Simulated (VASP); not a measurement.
VASP ran on this input.

### INCAR
```
SYSTEM = Sn
PREC = Accurate
ENCUT = 500
EDIFF = 1E-6
NELM = 100
ALGO = Normal
LREAL = .FALSE.
LASPH = .TRUE.
ISMEAR = 1
SIGMA = 0.1
GGA = PE
LMAXMIX = 4
LWAVE = .FALSE.
LCHARG = .FALSE.
IBRION = 2
ISIF = 3
NSW = 40
EDIFFG = -0.02
```

POSCAR:
```
Sn
1.0
  0.0000000000   3.3262222753   3.3262222753
  3.3262222753   0.0000000000   3.3262222753
  3.3262222753   3.3262222753   0.0000000000
Sn
2
Direct
  0.0000000000   0.0000000000   0.0000000000
  0.2500000000   0.2500000000   0.2500000000
```

### KPOINTS
```
Automatic mesh
0
gamma
 10 10 10
```

POTCAR, in this order: Sn_d (PBE.64 set). Program: vasp_std.

Question: Translate this PBE calculation to Quantum ESPRESSO's pw.x.

Answer: One equivalent input (not run):
```
&CONTROL
  calculation = 'vc-relax'
  pseudo_dir = './pseudo'
  outdir = './out'
  tprnfor = .true.
  tstress = .true.
  nstep = 40
  forc_conv_thr = 0.00078
/
&SYSTEM
  ibrav = 0
  nat = 2
  ntyp = 1
  ecutwfc = 72
  occupations = 'smearing'
  smearing = 'methfessel-paxton'
  degauss = 0.00735
  input_dft = 'pbe'
/
&ELECTRONS
  conv_thr = 7.3e-08
  electron_maxstep = 100
/
&IONS
/
&CELL
/
ATOMIC_SPECIES
  Sn 118.710 Sn.upf
CELL_PARAMETERS angstrom
     0.0000000    3.3262223    3.3262223
     3.3262223    0.0000000    3.3262223
     3.3262223    3.3262223    0.0000000
ATOMIC_POSITIONS crystal
  Sn   0.0000000  0.0000000  0.0000000
  Sn   0.2500000  0.2500000  0.2500000
K_POINTS automatic
  10 10 10 0 0 0
```
What does not carry over: the potentials are each code's own (VASP's PAW set, PseudoDojo norm-conserving files in pw.x), so ENCUT and ecutwfc are chosen apart and not converted; conv_thr bounds pw.x's estimated SCF error, while EDIFF bounds the energy change between steps; forc_conv_thr acts on force components and is met together with etot_conv_thr.

The compound is Sn in the diamond structure, grey tin, stable below 13 °C. It was relaxed first, which changed the volume by +8 %.
